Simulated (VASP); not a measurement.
These are PBE GGA with D3 dispersion (Becke-Johnson damping), VASP's PBE PAW potentials (set 64) (plane waves; VASP) values and carry that method's errors.

The input files of a VASP run:

**KPOINTS**
```
Automatic
0
gamma
12 12 1
```

### INCAR
```
SYSTEM = Bi2Te3 monolayer
PREC = Normal
ENCUT = 400
EDIFF = 1E-6
NELM = 100
ALGO = Normal
LREAL = .FALSE.
LASPH = .TRUE.
ISMEAR = 0
SIGMA = 0.05
GGA = PE
IVDW = 12
LMAXMIX = 4
LWAVE = .FALSE.
LCHARG = .FALSE.
NELMIN = 4
LVHAR = .TRUE.
LORBIT = 11
```

**POSCAR**
```
Bi2Te3 monolayer
1
    4.3598444130     0.0000000000    -0.0000000000
   -2.1799222066     3.7757357591     0.0000000000
    0.0000000000     0.0000000000    23.6934811854
Bi Te
2 3
Direct
  0.3333330000   0.6666670000   0.4134789193
  0.0000000000   1.0000000000   0.5865210807
  0.0000000000   0.0000000000   0.3400782983
  0.6666670000   0.3333330000   0.5000000000
  0.3333330000   0.6666670000   0.6599217017
```

POTCAR, in this order: Bi_d Te (PBE.64 set). Program: vasp_std. Read from the step before: WAVECAR.

**Question.** What will the output report for the number of irreducible k-points (NKPTS), largest plane-wave count, number of space-group operations, FFT grid (NGX, NGY, NGZ)?

**Answer.** 
| Item | Result |
|---|---|
| number of irreducible k-points (NKPTS) | 19 |
| largest plane-wave count | 7131 |
| number of space-group operations | 12 |
| FFT grid (NGX, NGY, NGZ) | 24 × 24 × 120 |

The cell is a sheet with vacuum, built from Bi2Te3 (tetradymite).
